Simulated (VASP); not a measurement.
All values below come from AM05 GGA, VASP's PBE PAW potentials (set 64) (plane waves; VASP 6.6.1).

A VASP calculation is set up with these files.

File POSCAR:
```
SnO
1.0
  3.8097035575   0.0000000000   0.0000000000
  0.0000000000   3.8097035575   0.0000000000
  0.0000000000   0.0000000000   4.8480470373
Sn O
2 2
Cartesian
  1.9048517787   0.0000000000   3.6896739836
  0.0000000000   1.9048517787   1.1583730537
  1.9048517787   1.9048517787   0.0000000000
  0.0000000000   0.0000000000   0.0000000000
```

File KPOINTS:
```
Automatic mesh
0
Gamma
5 5 4
0 0 0
```

INCAR:
```
! general
SYSTEM   =  SnO
PREC     =  Accurate
ENCUT    =  520
LREAL    =  .FALSE.
LASPH    =  .TRUE.

! electronic loop
EDIFF    =  1E-6
NELM     =  100
ALGO     =  Normal
LMAXMIX  =  4

! smearing
ISMEAR   =  0
SIGMA    =  0.05

! functional
GGA      =  AM

! ions
IBRION   =  2
NSW      =  60
ISIF     =  3
EDIFFG   =  -0.02

! output
LWAVE    =  .FALSE.
LCHARG   =  .FALSE.
```

POTCAR, in this order: Sn_d O (PBE.64 set). Program: vasp_std.

Output

File OSZICAR:
```
       N       E                     dE             d eps       ncg     rms          rms(c)
DAV:   1     0.396343994981E+03    0.39634E+03   -0.20679E+04   872   0.255E+03
DAV:   2     0.285024891292E+02   -0.36784E+03   -0.36026E+03   928   0.576E+02
DAV:   3    -0.242349290910E+02   -0.52737E+02   -0.52281E+02  1016   0.192E+02
DAV:   4    -0.264161266556E+02   -0.21812E+01   -0.21778E+01  1024   0.425E+01
DAV:   5    -0.264740712880E+02   -0.57945E-01   -0.57937E-01  1120   0.716E+00    0.107E+01
DAV:   6    -0.233055986423E+02    0.31685E+01   -0.21594E+01  1440   0.505E+01    0.459E+00
DAV:   7    -0.232896321586E+02    0.15966E-01   -0.20014E+00   944   0.920E+00    0.251E+00
DAV:   8    -0.232897992594E+02   -0.16710E-03   -0.59191E-01  1264   0.550E+00    0.107E+00
DAV:   9    -0.232646783310E+02    0.25121E-01   -0.18699E-01  1344   0.414E+00    0.240E-01
DAV:  10    -0.232670966642E+02   -0.24183E-02   -0.20023E-02  1256   0.130E+00    0.196E-01
DAV:  11    -0.232662321722E+02    0.86449E-03   -0.63310E-03  1360   0.758E-01    0.308E-02
DAV:  12    -0.232663254136E+02   -0.93241E-04   -0.71078E-04   944   0.168E-01    0.487E-02
DAV:  13    -0.232663016591E+02    0.23754E-04   -0.17653E-04  1344   0.128E-01    0.549E-03
DAV:  14    -0.232663029880E+02   -0.13289E-05   -0.10737E-05  1032   0.270E-02    0.512E-03
DAV:  15    -0.232663033053E+02   -0.31736E-06   -0.82731E-07   624   0.745E-03
   1 F= -.23266303E+02 E0= -.23266303E+02  d E =-.232663E+02
       N       E                     dE             d eps       ncg     rms          rms(c)
DAV:   1    -0.232667144404E+02   -0.41145E-03   -0.60090E-02  1032   0.173E+00    0.132E-01
DAV:   2    -0.232666172112E+02    0.97229E-04   -0.25424E-03  1336   0.606E-01    0.748E-02
DAV:   3    -0.232665005763E+02    0.11663E-03   -0.17212E-04  1248   0.160E-01    0.277E-02
DAV:   4    -0.232664858853E+02    0.14691E-04   -0.45290E-05  1320   0.697E-02    0.478E-03
DAV:   5    -0.232664862148E+02   -0.32950E-06   -0.66469E-06   976   0.252E-02
   2 F= -.23266486E+02 E0= -.23266486E+02  d E =-.182909E-03
```

File OUTCAR:
```
------------------------ aborting loop because EDIFF is reached ----------------------------------------
  FORCE on cell =-STRESS in cart. coord.  units (eV):
  Direction    XX          YY          ZZ          XY          YZ          ZX
  --------------------------------------------------------------------------------------
  Total        0.0662195      0.0662195      0.0171328      0.0000000      0.0000000      0.0000000
  in kB        1.5079330      1.5079330      0.3901431      0.0000000      0.0000000      0.0000000
  external PRESSURE =       1.1353364 kB  Pullay stress =       0.0000000 kB
  volume of cell :       70.36
      direct lattice vectors                 reciprocal lattice vectors
     3.811664980  0.000000000  0.000000000     0.262352543  0.000000000  0.000000000
     0.000000000  3.811664980  0.000000000     0.000000000  0.262352543 -0.000000000
     0.000000000  0.000000000  4.842669155     0.000000000  0.000000000  0.206497691
 POSITION                                       TOTAL-FORCE (eV/Angst)
 -----------------------------------------------------------------------------------
      1.90583      3.81166      3.68775         0.000000     -0.000000     -0.005078
      0.00000      1.90583      1.15491         0.000000      0.000000      0.005078
      1.90583      1.90583      0.00000         0.000000     -0.000000      0.000000
      0.00000      0.00000      0.00000         0.000000      0.000000      0.000000
 -----------------------------------------------------------------------------------
    total drift:                                0.000000      0.000000     -0.000000
  FREE ENERGIE OF THE ION-ELECTRON SYSTEM (eV)
  ---------------------------------------------------
  free  energy   TOTEN  =       -23.2664862148 eV

  energy  without entropy=      -23.2664862148  energy(sigma->0) =      -23.26648621

 reached required accuracy - stopping structural energy minimisation
```
(Selected blocks of OUTCAR.)

CONTCAR:
```
SnO
   1.00000000000000
     3.8116649796219328    0.0000000000000000    0.0000000000000000
     0.0000000000000000    3.8116649796219328    0.0000000000000000
     0.0000000000000000    0.0000000000000000    4.8426691549593892
  Sn              O
     2     2
Direct
     0.5000000000000000    1.0000000000000000    0.7615127295031330
     0.0000000000000000    0.5000000000000000    0.2384872704968670
     0.5000000000000000    0.5000000000000000    0.0000000000000000
     0.0000000000000000    0.0000000000000000    0.0000000000000000
```

File OUTCAR:
```
 val. band max:        7.0232977698   @ k =   0.0000   0.0000   0.0000

 cond. band min:       7.5152652374   @ k =   0.4000   0.4000   0.0000


 Fermi energy:         7.2971373808

 k-point     1 :       0.0000    0.0000    0.0000
  band No.  band energies     occupation
      1     -14.8937      2.00000
      2     -14.4710      2.00000
      3     -14.4710      2.00000
      4     -14.4673      2.00000
      5     -14.4257      2.00000
      6     -14.4184      2.00000
      7     -14.3694      2.00000
      8     -14.3659      2.00000
      9     -14.3430      2.00000
     10     -14.3430      2.00000
     11     -13.0577      2.00000
     12     -10.3617      2.00000
     13      -0.6493      2.00000
     14       0.3480      2.00000
     15       0.7539      2.00000
     16       0.7539      2.00000
     17       3.5677      2.00000
     18       3.8764      2.00000
     19       3.8764      2.00000
     20       7.0233      2.00000
     21       9.0976      0.00000
     22      11.3793      0.00000
     23      11.7026      0.00000
     24      11.7026      0.00000

 k-point     2 :       0.2000    0.0000    0.0000
  band No.  band energies     occupation
      1     -14.8727      2.00000
      2     -14.5080      2.00000
      3     -14.4630      2.00000
      4     -14.4616      2.00000
      5     -14.4364      2.00000
      6     -14.4288      2.00000
      7     -14.4039      2.00000
      8     -14.3769      2.00000
      9     -14.3516      2.00000
     10     -14.3441      2.00000
     11     -12.7299      2.00000
     12     -10.5674      2.00000
     13      -0.7863      2.00000
     14       0.3681      2.00000
     15       0.9740      2.00000
     16       1.0136      2.00000
     17       3.0683      2.00000
     18       3.5266      2.00000
     19       3.5788      2.00000
     20       6.8339      2.00000
     21       9.9814      0.00000
     22      10.1011      0.00000
     23      11.9496      0.00000
     24      11.9609      0.00000
...
```

Without a dispersion term in the relaxation, distances and binding between the weakly bound layers, chains or molecules are unreliable, and so is what depends on them. Unless said otherwise, spin-orbit coupling is left out, though it shifts the bands of the heavy elements here.

The compound is SnO in the litharge structure. This run relaxes it. Symmetry was kept, so distortions that lower it aren't found. The start is the result of an earlier pass. The band edges are those on the 5×5×4 mesh, which misses the M point (0.5, 0.5, 0), where the conduction band of SnO has its minimum, so the gap between them is too wide.
